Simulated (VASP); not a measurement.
A convergence study with VASP on HgS (zinc blende): a few settings are varied, all else stays as given below, so the limit is that of these other settings.

```yaml
crystal:
  lattice:
    - [0.00000, 2.92500, 2.92500]
    - [2.92500, 0.00000, 2.92500]
    - [2.92500, 2.92500, 0.00000]
  atoms:
    - { symbol: Hg, position: [0.00000, 0.00000, 0.00000] }
    - { symbol: S, position: [0.25000, 0.25000, 0.25000] }
```

All values below come from HSE06 screened hybrid, VASP's PBE PAW potentials (set 64) (plane waves; VASP 6.6.1). The last row used: 520 eV cut-off, 4×4×4 Γ-centred mesh, Gaussian smearing of 0.050 eV, potentials Hg S.

Unless said otherwise, spin-orbit coupling is left out, though it shifts the bands of the heavy elements here. Gaps are read on the run's mesh, which can miss a band edge.

```
setting                           E (eV/atom)  pressure (GPa)  gap on the mesh (eV)  electronic steps
--------------------------------  -----------  --------------  --------------------  ----------------
ENCUT = 300, PRECFOCK = Fast          -2.9190            2.38                 0.476                17
ENCUT = 520, PRECFOCK = Fast                …               …                 0.482                14
ENCUT = 300, PRECFOCK = Normal        -2.9190            2.38                 0.476                17
ENCUT = 400, PRECFOCK = Normal        -2.9217            2.88                 0.482                14
ENCUT = 520, PRECFOCK = Normal        -2.9220            2.88                 0.482                14
ENCUT = 300, PRECFOCK = Accurate      -2.9190            2.38                 0.476                17
ENCUT = 400, PRECFOCK = Accurate      -2.9217            2.88                 0.482                14
ENCUT = 520, PRECFOCK = Accurate      -2.9220            2.88                 0.482                14
```

Problem. What belongs in the gaps?

Solution. 
- ENCUT = 520, PRECFOCK = Fast, E (eV/atom): -2.9221
- ENCUT = 520, PRECFOCK = Fast, pressure (GPa): 2.89

Left out are rungs that failed or repeat a setting and relaxations that didn't move; long series are thinned to 24 rows.

The compound is HgS in the zinc blende structure, metacinnabar; cinnabar is the stable form. The cell was not relaxed at this level.
